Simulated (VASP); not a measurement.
All values below come from PBE GGA, VASP's PBE PAW potentials (set 64) (plane waves; VASP 6.6.1).

Input for VASP

INCAR:
```
# general
SYSTEM  =  Be
PREC    =  Accurate
ENCUT   =  300   # plane-wave cut-off (eV)
LREAL   =  .FALSE.   # projection in real space or not
LASPH   =  .TRUE.   # aspherical one-centre terms

# electronic loop
EDIFF   =  1E-6   # SCF stop (eV)
NELM    =  100
ALGO    =  Normal

# smearing
ISMEAR  =  -1
SIGMA   =  0.05   # width (eV)

# functional
GGA     =  PE   # PBE

# ions
ISIF    =  2   # forces and stress, cell fixed

# output
LWAVE   =  .FALSE.
LCHARG  =  .FALSE.
```

**KPOINTS**
```
K-points
0
Gamma
11 11 6
0 0 0
```

**POSCAR**
```
Be
1
    2.2647800000     0.0000000000     0.0000000000
   -1.1323900000     1.9613570000     0.0000000000
    0.0000000000     0.0000000000     3.5741000000
Be
2
Direct
  0.3056630000   0.6495900000   0.7665580000
  0.6943370000   0.3504100000   0.2334420000
```

POTCAR, in this order: Be (PBE.64 set). Program: vasp_std.

Output of the run:

**OUTCAR**
```
 ion  position               nearest neighbor table
   1  0.306  0.650  0.767-   2 2.05   2 2.15   2 2.16   2 2.25   2 2.34   2 2.35
   2  0.694  0.350  0.233-   1 2.05   1 2.15   1 2.16   1 2.25   1 2.34   1 2.35
  LATTYP: Found a hexagonal cell.
 ALAT       =     2.2647800000
 C/A-ratio  =     1.5781223783
 Subroutine PRICEL returns:
 Original cell was already a primitive cell.
 Subroutine GETGRP returns: Found  2 space group operations
The static configuration has the point symmetry S_2 .
The dynamic configuration has the point symmetry S_2 .
 Subroutine INISYM returns: Found  2 space group operations
 Subroutine IBZKPT returns following result:
 Found    364 irreducible k-points:

 Following reciprocal coordinates:
            Coordinates               Weight
  0.000000  0.000000  0.000000      1.000000
  0.090909 -0.000000  0.000000      2.000000
  0.000000  0.090909  0.000000      2.000000
 -0.090909  0.090909  0.000000      2.000000
  0.181818 -0.000000  0.000000      2.000000
  0.000000  0.181818  0.000000      2.000000
 -0.181818  0.181818  0.000000      2.000000
  0.272727 -0.000000  0.000000      2.000000
...
```

**OSZICAR**
```
       N       E                     dE             d eps       ncg     rms          rms(c)
DAV:   1    -0.514298021789E+01   -0.51430E+01   -0.12944E+03  4632   0.352E+02
DAV:   2    -0.752598136918E+01   -0.23830E+01   -0.22289E+01  6648   0.370E+01
DAV:   3    -0.753767566277E+01   -0.11694E-01   -0.11689E-01  5466   0.248E+00
DAV:   4    -0.753768670493E+01   -0.11042E-04   -0.11042E-04  6570   0.620E-02
DAV:   5    -0.753768673133E+01   -0.26400E-07   -0.26562E-07  5340   0.834E-04    0.137E+00
DAV:   6    -0.745824142500E+01    0.79445E-01   -0.85697E-02  5856   0.167E+00    0.776E-01
DAV:   7    -0.743642170364E+01    0.21820E-01   -0.34624E-02  6954   0.115E+00    0.247E-01
DAV:   8    -0.743499232201E+01    0.14294E-02   -0.11111E-03  4758   0.338E-01    0.103E-02
DAV:   9    -0.743499116921E+01    0.11528E-05   -0.16206E-05  6396   0.291E-02    0.519E-03
DAV:  10    -0.743499144787E+01   -0.27866E-06   -0.10879E-06  4872   0.105E-02
   1 F= -.74349914E+01 E0= -.74335647E+01  d E =-.285348E-02
```

File OUTCAR:
```
------------------------ aborting loop because EDIFF is reached ----------------------------------------
  FORCE on cell =-STRESS in cart. coord.  units (eV):
  Direction    XX          YY          ZZ          XY          YZ          ZX
  --------------------------------------------------------------------------------------
  Total        0.2414937     -0.1441425      0.2563060      0.2430621     -0.1204315     -0.1680607
  in kB       24.3706444    -14.5463235     25.8654442     24.5289197    -12.1535000    -16.9600613
  external PRESSURE =      11.8965883 kB  Pullay stress =       0.0000000 kB
  volume of cell :       15.88
      direct lattice vectors                 reciprocal lattice vectors
     2.264780000  0.000000000  0.000000000     0.441543991  0.254925544  0.000000000
    -1.132390000  1.961357000  0.000000000     0.000000000  0.509851088  0.000000000
     0.000000000  0.000000000  3.574100000     0.000000000  0.000000000  0.279790717
 POSITION                                       TOTAL-FORCE (eV/Angst)
 -----------------------------------------------------------------------------------
     -0.04333      1.27408      2.73975         0.361811      0.255816     -0.968728
      1.17572      0.68728      0.83435        -0.361811     -0.255816      0.968728
 -----------------------------------------------------------------------------------
    total drift:                               -0.000000      0.000000     -0.000000
  FREE ENERGIE OF THE ION-ELECTRON SYSTEM (eV)
  ---------------------------------------------------
  free  energy   TOTEN  =        -7.4349914479 eV

  energy  without entropy=       -7.4321379695  energy(sigma->0) =       -7.43356471
```
(Selected blocks of OUTCAR.)

At this cut-off the stress carries a Pulay error, which pulls relaxed volumes low.

The structure comes from a computed database's Be entry; how it stands against other phases isn't given here. The cell was not relaxed at this level, atoms are displaced from their ideal sites.
